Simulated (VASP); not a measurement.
# LiGeN (R3m) in VASP: single point with PBE

Aim: the single point of LiGeN with PBE.

Everything below comes from runs of VASP 6.6.1. Logs are shortened: lines on timing, memory, paths and dates and some standing lists are left out, and cuts for length are marked.

## Step 1: The structure

It takes space group R3m (No. 160, trigonal). Conventional cell: a = 3.008 Å, b = 3.008 Å, c = 14.467 Å, α = 90.00°, β = 90.00°, γ = 120.00°. Li (site symmetry 3m) is surrounded by 3 N at 2.17 Å. Ge (site symmetry 3m) has 3 N at 2.01 Å as nearest neighbours. N (site symmetry 3m) has 3 Ge at 2.01 Å and 3 Li at 2.17 Å as nearest neighbours.

The cell was built by a generator and needn't be a form met in nature.

## Step 2: Single point, PBE

The input, INCAR:

```
  ALGO = Fast
  EDIFF = 1E-5
  ENCUT = 520
  GGA = PE
  ISIF = 2
  ISMEAR = 0
  LASPH = True
  LCHARG = False
  LREAL = Auto
  LWAVE = False
  NELM = 80
  PREC = Normal
  SIGMA = 0.05
```

The input, KPOINTS:

```
k-points
0
Gamma
  4 4 7
```

The input, POSCAR:

```
LiGeN
1.0
    3.0077660000      1.7365340000      9.6449000000
   -3.0077660000      1.7365340000      9.6449000000
    0.0000000000     -1.7365340000      4.8224500000
Li Ge N
4 4 4
Direct
    0.4984370000      0.4984370000      0.9968740000
    0.4984370000      0.9984370000      0.9968740000
    0.9984370000      0.4984370000      0.9968740000
    0.9984370000      0.9984370000      0.9968740000
    0.2446670000      0.2446670000      0.4893340000
    0.2446670000      0.7446670000      0.4893340000
    0.7446670000      0.2446670000      0.4893340000
    0.7446670000      0.7446670000      0.4893340000
    0.3765010000      0.3765010000      0.7530020000
    0.3765010000      0.8765010000      0.7530020000
    0.8765010000      0.3765010000      0.7530020000
    0.8765010000      0.8765010000      0.7530020000
```

Potentials or basis: VASP PAW PBE potentials, release 64 (Li_sv, Ge_d, N).

Command:

```console
$ cat potpaw_PBE.64/Li_sv/POTCAR potpaw_PBE.64/Ge_d/POTCAR potpaw_PBE.64/N/POTCAR > POTCAR
$ mpirun -np 1 vasp_std > vasp.out
```

OUTCAR:

```text
EDIFF = 1E-5
   ENCUT = 520
   GGA = PE
   ISIF = 2
   ISMEAR = 0
   LASPH = True
   LREAL = Auto
   NELM = 80
   PREC = Normal

 ion  position               nearest neighbor table
   1  0.498  0.498  0.997-   9 2.17  10 2.17  11 2.17
   2  0.498  0.998  0.997-  10 2.17   9 2.17  12 2.17
   3  0.998  0.498  0.997-  11 2.17   9 2.17  12 2.17
   4  0.998  0.998  0.997-  12 2.17  10 2.17  11 2.17
   5  0.245  0.245  0.489-   9 2.01  11 2.01  10 2.01
   6  0.245  0.745  0.489-  10 2.01  12 2.01   9 2.01
   7  0.745  0.245  0.489-  11 2.01  12 2.01   9 2.01
   8  0.745  0.745  0.489-  12 2.01  11 2.01  10 2.01
   9  0.377  0.377  0.753-   5 2.01   6 2.01   7 2.01   1 2.17   3 2.17   2 2.17
  10  0.377  0.877  0.753-   6 2.01   5 2.01   8 2.01   2 2.17   4 2.17   1 2.17
  11  0.877  0.377  0.753-   7 2.01   5 2.01   8 2.01   3 2.17   4 2.17   1 2.17
  12  0.877  0.877  0.753-   8 2.01   6 2.01   7 2.01   4 2.17   3 2.17   2 2.17

  LATTYP: Found a base centered monoclinic cell.
 ALAT       =    10.4192040000
 B/A-ratio  =     0.5773504387
 C/A-ratio  =     0.4919358897
 COS(beta)  =    -0.3387975347

  Lattice vectors:

 A1 = (   3.0077660000,   5.2096020000,   0.0000000000)
 A2 = (  -3.0077660000,   5.2096020000,   0.0000000000)
 A3 = (   0.0000000000,  -1.7365340000,   4.8224500000)

Analysis of symmetry for initial positions (statically):
=====================================================================
 Subroutine PRICEL returns following result:

  LATTYP: Found a trigonal (rhomboedric) cell.
 ALAT       =     5.1255805197
 COS(alpha) =     0.8278242534

  Lattice vectors:

 A1 = (   1.5038830000,   0.8682670000,   4.8224500000)
 A2 = (  -1.5038830000,   0.8682670000,   4.8224500000)
 A3 = (   0.0000000000,  -1.7365340000,   4.8224500000)

   4 primitive cells build up your supercell.

 Routine SETGRP: Setting up the symmetry group for a
 base centered monoclinic supercell.

 Subroutine GETGRP returns: Found  2 space group operations
 (whereof  2 operations were pure point group operations)
 out of a pool of  4 trial point group operations.

The static configuration has the point symmetry C_1h.

Analysis of symmetry for dynamics (positions and initial velocities):
=====================================================================
 Subroutine PRICEL returns following result:
[... 131 lines left out ...]
   TEBEG  =    0.0;   TEEND  =   0.0 temperature during run
   PSTRESS=    0.0 pullay stress
   NELECT =      88.0000    total number of electrons
   NUPDOWN=      -1.0000    fix difference up-down
   EMIN   =  10.00;   EMAX   =-10.00  energy-range for DOS
   EFERMI =   0.00;   METHOD = LEGACY
   ISMEAR =     0;   SIGMA  =   0.05  broadening in eV -4-tet -1-fermi 0-gaus
   EFERMI_NEDOS =   21; number of points for ismear=-14 and -15
   IALGO  =     68    algorithm
   IMIX   =      4    mixing-type and parameters
     AMIX     =   0.40;   BMIX     =  1.00
     AMIX_MAG =   1.60;   BMIX_MAG =  1.00
  volume/ion in A,a.u.               =      12.59        84.99
  Fermi-wavevector in a.u.,A,eV,Ry     =   1.367058  2.583365 25.427216  1.868848
  Thomas-Fermi vector in A             =   2.493144
   LORBIT       =      0    0 simple, 1 ext, 2 COOP (PROOUT), +10 PAW based schemes
   GGA     = PE    functional components
   LHFCALC =     F    Hartree Fock is set to
   AEXX    =    0.0000 exact exchange contribution
   IVDW    =     0    specifies the selected vdW correction
   LEPSILON=     F    determine dielectric tensor
   LRPA    =     F    only Hartree local field effects (RPA)
 non-spin polarized calculation
 RMM-DIIS sequential band-by-band and
 Gauss-broadening in eV      SIGMA  =   0.05
  energy-cutoff  :      520.00
  volume of cell :      151.13
 maximum number of plane-waves:      4089
   NGX = 39   NGY = 39   NGZ = 19

 number of electron      88.0000119 magnetization

 Free energy of the ion-electron system (eV)
  ---------------------------------------------------
  ext. energy  EPLUGINS =         0.00000000
  ---------------------------------------------------
  free energy    TOTEN  =       -62.46811514 eV

  energy without entropy =      -62.46811514  energy(sigma->0) =      -62.46811514

 E-fermi :   4.7330     XC(G=0): -10.2815

 val. band max:        4.5154772712   @ k =   0.2500  -0.0000   0.2857
 cond. band min:       6.0917919386   @ k =   0.0000   0.0000   0.0000
 fundamental gap:      1.5763146674
 Fermi energy:         4.7330070472

 k-point     1 :       0.0000    0.0000    0.0000
  band No.  band energies     occupation
      1     -40.8486      2.00000
      2     -40.8325      2.00000
      3     -40.8325      2.00000
      4     -40.8324      2.00000
      5     -19.5600      2.00000
      6     -19.5600      2.00000
[... 1309 lines left out ...]
     51       9.9093      0.00000
     52      10.1868      0.00000

 [... further k-points ...]

------------------------ aborting loop because EDIFF is reached ----------------------------------------

  FORCE on cell =-STRESS in cart. coord.  units (eV):
  Direction    XX          YY          ZZ          XY          YZ          ZX
  --------------------------------------------------------------------------------------
  -------------------------------------------------------------------------------------
  Total        0.0362485      0.0219442      0.0594246      0.0000000     -0.0012665      0.0000000
  in kB        0.3842860      0.2326394      0.6299859      0.0000000     -0.0134262      0.0000000
  external PRESSURE =       0.4156371 kB  Pullay stress =       0.0000000 kB

 VOLUME and BASIS-vectors are now :
 -----------------------------------------------------------------------------
  energy-cutoff  :      520.00
  volume of cell :      151.13
      direct lattice vectors                 reciprocal lattice vectors
     3.007766000  1.736534000  9.644900000     0.166236336  0.095976622  0.034560580
    -3.007766000  1.736534000  9.644900000    -0.166236336  0.095976622  0.034560580
     0.000000000 -1.736534000  4.822450000     0.000000000 -0.383906487  0.069121159

 POSITION                                       TOTAL-FORCE (eV/Angst)
 -----------------------------------------------------------------------------------
      0.00000      0.00000     14.42213         0.000000      0.000050     -0.007138
     -1.50388      0.86827     19.24458         0.000000      0.000050     -0.007138
      1.50388      0.86827     19.24458         0.000000      0.000050     -0.007138
      0.00000      1.73653     24.06703         0.000000      0.000050     -0.007138
      0.00000      0.00000      7.07937         0.000000      0.000150      0.001166
     -1.50388      0.86827     11.90182         0.000000      0.000150      0.001166
      1.50388      0.86827     11.90182         0.000000      0.000150      0.001166
      0.00000      1.73653     16.72427         0.000000      0.000150      0.001166
      0.00000     -0.00000     10.89394         0.000000     -0.000200      0.005972
     -1.50388      0.86827     15.71639         0.000000     -0.000200      0.005972
      1.50388      0.86827     15.71639         0.000000     -0.000200      0.005972
      0.00000      1.73653     20.53884         0.000000     -0.000200      0.005972
 -----------------------------------------------------------------------------------
    total drift:                               -0.000000      0.000134     -0.069902

  FREE ENERGIE OF THE ION-ELECTRON SYSTEM (eV)
  ---------------------------------------------------
  free  energy   TOTEN  =       -62.4681151410 eV

  energy  without entropy=      -62.4681151410  energy(sigma->0) =      -62.46811514
```

stdout:

```text
POSCAR found type information on POSCAR LiGeN
 POSCAR found :  3 types and      12 ions
 scaLAPACK will be used
 LDA part: xc-table for (Slater+PW92), standard interpolation
 POSCAR, INCAR and KPOINTS ok, starting setup
 FFT: planning ... GRIDC
 FFT: planning ... GRID_SOFT
 FFT: planning ... GRID
 WAVECAR not read
 entering main loop
```

It took 43 min on 1 thread of Intel Xeon Platinum 8259CL at 2.50GHz (Skylake/Cascade Lake), shared host; peak memory 0.46 GiB.

Results:

| Item | Value |
| --- | --- |
| Free energy | -62.4681 eV |
| Largest force | 0.007 eV/Å |
| Band gap on the k mesh | 1.58 eV |

Forces in eV/Å, atoms in the order of the input:
```
Li   0.000  0.000 -0.007
Li   0.000  0.000 -0.007
Li   0.000  0.000 -0.007
Li   0.000  0.000 -0.007
Ge   0.000  0.000  0.001
Ge   0.000  0.000  0.001
Ge   0.000  0.000  0.001
Ge   0.000  0.000  0.001
N    0.000  0.000  0.006
N    0.000  0.000  0.006
N    0.000  0.000  0.006
N    0.000  0.000  0.006
```

Levels at points of the mesh, in eV from the valence-band top:
```tsv
k point	band 42	band 43	band 44	band 45	band 46	band 47
(0.00, 0.00, 0.00)	-1.08	-1.08	-1.01	1.58	2.08	2.08
(0.50, 0.00, 0.00)	-1.70	-0.61	-0.61	2.93	2.93	4.21
(0.50, 0.50, 0.00)	-1.40	-1.04	-1.04	2.54	2.54	3.90
```

Caveat: the cutoff is under 1.25 times the usual one of these potentials, so pressure, stress and relaxed cells hold a basis-set (Pulay) error; an odd mesh through Γ misses points on the zone boundary, where band edges often lie.
